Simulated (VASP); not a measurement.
Output of a VASP run:

OUTCAR:
```
 ion  position               nearest neighbor table
   1  0.000  0.000  0.000-   2 2.20   2 2.20   2 2.20   2 2.20   3 2.20   3 2.20   3 2.20   3 2.20
  LATTYP: Found a face centered cubic cell.
 ALAT       =     5.0718181882
 Subroutine PRICEL returns:
 Original cell was already a primitive cell.
 Subroutine GETGRP returns: Found 48 space group operations
The static configuration has the point symmetry O_h .
The dynamic configuration has the point symmetry O_h .
 Subroutine INISYM returns: Found 48 space group operations
 Subroutine IBZKPT returns following result:
 Found     20 irreducible k-points:

 Following reciprocal coordinates:
            Coordinates               Weight
  0.000000  0.000000  0.000000      1.000000
  0.142857  0.000000  0.000000      8.000000
  0.285714  0.000000  0.000000      8.000000
  0.428571  0.000000  0.000000      8.000000
  0.142857  0.142857  0.000000      6.000000
  0.285714  0.142857  0.000000     24.000000
  0.428571  0.142857  0.000000     24.000000
 -0.428571  0.142857  0.000000     24.000000
 -0.285714  0.142857  0.000000     24.000000
 -0.142857  0.142857  0.000000     12.000000
  0.285714  0.285714  0.000000      6.000000
  0.428571  0.285714  0.000000     24.000000
 -0.428571  0.285714  0.000000     24.000000
 -0.285714  0.285714  0.000000     12.000000
  0.428571  0.428571  0.000000      6.000000
 -0.428571  0.428571  0.000000     12.000000
  0.428571  0.285714  0.142857     24.000000
 -0.428571  0.285714  0.142857     48.000000
 -0.428571  0.428571  0.142857     24.000000
 -0.285714  0.428571  0.142857     24.000000
   k-points           NKPTS =     20   k-points in BZ     NKDIM =     20   number of bands    NBANDS=     15
   number of dos      NEDOS =    301   number of ions     NIONS =      3
   total plane-waves  NPLWV =  21952
   dimension x,y,z NGX =    28 NGY =   28 NGZ =   28
   dimension x,y,z NGXF=    56 NGYF=   56 NGZF=   56
   ions per type =               1   2
   PREC   = accura    normal or accurate (medium, high low for compatibility)
   ISTART =      0    job   : 0-new  1-cont  2-samecut
   ICHARG =      2    charge: 1-file 2-atom 10-const
   ISPIN  =      1    spin polarized calculation?
   LNONCOLLINEAR =      F non collinear calculations
   LSORBIT =      F    spin-orbit coupling
   INIWAV =      1    electr: 0-lowe 1-rand  2-diag
   ENCUT  =  500.0 eV  36.75 Ry    6.06 a.u.   6.54  6.54  6.54*2*pi/ulx,y,z
   NELM   =    100;   NELMIN=  2; NELMDL= -5     # of ELM steps
   EDIFF  = 0.1E-05   stopping-criterion for ELM
   LREAL  =      F    real-space projection
   NLSPLINE    = F    spline interpolate recip. space projectors
   LMAXMIX     =    6 max onsite mixed and CHGCAR
   VOSKOWN=      0    Vosko Wilk Nusair interpolation
   EDIFFG = -.2E-01   stopping-criterion for IOM
   NSW    =     60    number of steps for IOM
   NBLOCK =      1;   KBLOCK =     60    inner block; outer block
   IBRION =      2    ionic relax: 0-MD 1-quasi-New 2-CG
   NFREE  =      1    steps in history (QN), initial steepest desc. (CG)
   ISIF   =      3    stress and relaxation
   ISYM   =      2    0-nonsym 1-usesym 2-fastsym
   TEIN   =    0.0    initial temperature
   TEBEG  =    0.0;   TEEND  =   0.0 temperature during run
   SMASS  =  -3.00    Nose mass-parameter (am)
   PSTRESS=    0.0 pullay stress
   NELECT =      22.0000    total number of electrons
   EFERMI =   0.00;   METHOD = LEGACY
   ISMEAR =     0;   SIGMA  =   0.05  broadening in eV -4-tet -1-fermi 0-gaus
   IALGO  =     38    algorithm
   LDIAG  =      T    sub-space diagonalisation (order eigenvalues)
   IMIX   =      4    mixing-type and parameters
     AMIX     =   0.40;   BMIX     =  1.00
     AMIX_MAG =   1.60;   BMIX_MAG =  1.00
     AMIN     =   0.10
   GGA     = PE    functional components
   VOSKOWN =     0    Vosko Wilk Nusair interpolation
   LHFCALC =     F    Hartree Fock is set to
   LHFONE  =     F    Hartree Fock one center treatment
   AEXX    =    0.0000 exact exchange contribution
...
```

File OSZICAR:
```
       N       E                     dE             d eps       ncg     rms          rms(c)
DAV:   1     0.988293319469E+02    0.98829E+02   -0.12761E+04   600   0.140E+03
DAV:   2    -0.324698741371E+02   -0.13130E+03   -0.12768E+03   782   0.320E+02
DAV:   3    -0.360076792382E+02   -0.35378E+01   -0.35358E+01   768   0.521E+01
DAV:   4    -0.360267041973E+02   -0.19025E-01   -0.19023E-01   747   0.417E+00
DAV:   5    -0.360268778635E+02   -0.17367E-03   -0.17366E-03   761   0.353E-01    0.481E+01
DAV:   6    -0.303806942948E+02    0.56462E+01   -0.30175E+01   677   0.387E+01    0.431E+01
DAV:   7    -0.302841556766E+02    0.96539E-01   -0.75230E-01   740   0.805E+00    0.290E+01
DAV:   8    -0.302593264804E+02    0.24829E-01   -0.23048E-01   740   0.504E+00    0.589E+00
DAV:   9    -0.302482400860E+02    0.11086E-01   -0.43963E-02   740   0.189E+00    0.166E+00
DAV:  10    -0.302483103376E+02   -0.70252E-04   -0.47308E-03   744   0.539E-01    0.307E-01
DAV:  11    -0.302482759500E+02    0.34388E-04   -0.31233E-04   712   0.149E-01    0.219E-01
DAV:  12    -0.302482870782E+02   -0.11128E-04   -0.53509E-05   776   0.556E-02    0.588E-02
DAV:  13    -0.302482879500E+02   -0.87182E-06   -0.26716E-06   752   0.125E-02
   1 F= -.30248288E+02 E0= -.30248288E+02  d E =-.302483E+02
```

**OUTCAR**
```
------------------------ aborting loop because EDIFF is reached ----------------------------------------
  FORCE on cell =-STRESS in cart. coord.  units (eV):
  Direction    XX          YY          ZZ          XY          YZ          ZX
  --------------------------------------------------------------------------------------
  Total        0.0025306      0.0025306      0.0025306      0.0000000      0.0000000      0.0000000
  in kB        0.1243101      0.1243101      0.1243101      0.0000000      0.0000000      0.0000000
  external PRESSURE =       0.1243101 kB  Pullay stress =       0.0000000 kB
  volume of cell :       32.62
      direct lattice vectors                 reciprocal lattice vectors
     0.000000000  2.535909094  2.535909094    -0.197167951  0.197167951  0.197167951
     2.535909094  0.000000000  2.535909094     0.197167951 -0.197167951  0.197167951
     2.535909094  2.535909094  0.000000000     0.197167951  0.197167951 -0.197167951
 POSITION                                       TOTAL-FORCE (eV/Angst)
 -----------------------------------------------------------------------------------
      0.00000      0.00000      0.00000        -0.000000      0.000000      0.000000
      3.80386      3.80386      3.80386         0.000000      0.000000      0.000000
      1.26795      1.26795      1.26795        -0.000000     -0.000000     -0.000000
 -----------------------------------------------------------------------------------
    total drift:                                0.000000      0.000000      0.000000
  FREE ENERGIE OF THE ION-ELECTRON SYSTEM (eV)
  ---------------------------------------------------
  free  energy   TOTEN  =       -30.2482879500 eV

  energy  without entropy=      -30.2482879500  energy(sigma->0) =      -30.24828795

 reached required accuracy - stopping structural energy minimisation
```
(Selected blocks of OUTCAR.)

**POSCAR**
```
HfO2
1
    0.0000000000     2.5359090941     2.5359090941
    2.5359090941     0.0000000000     2.5359090941
    2.5359090941     2.5359090941     0.0000000000
Hf O
1 2
Direct
  0.0000000000   0.0000000000   0.0000000000
  0.7500000000   0.7500000000   0.7500000000
  0.2500000000   0.2500000000   0.2500000000
```

Write an INCAR and KPOINTS that could have produced this output.

This is not unique; one that fits is the input of the run itself, PBE GGA, plane waves, VASP's PBE PAW potentials (set 64).

### KPOINTS
```
Automatic mesh
0
Gamma
7 7 7
0 0 0
```

### INCAR
```
SYSTEM  =  HfO2
PREC  =  Accurate; ENCUT  =  500; LREAL  =  .False.
LASPH  =  .True.
EDIFF  =  1E-6; NELM  =  100; ALGO  =  Normal
LMAXMIX  =  6
ISMEAR  =  0; SIGMA  =  0.05
GGA  =  PE
IBRION  =  2; NSW  =  60; ISIF  =  3
EDIFFG  =  -0.02
LWAVE  =  .False.; LCHARG  =  .False.
```

POTCAR, in this order: Hf_pv O (PBE.64 set). Program: vasp_std.

The structure comes from a computed database's HfO2 entry (Fm-3m); how it stands against other phases isn't given here. It was relaxed first. The start is the result of an earlier pass.
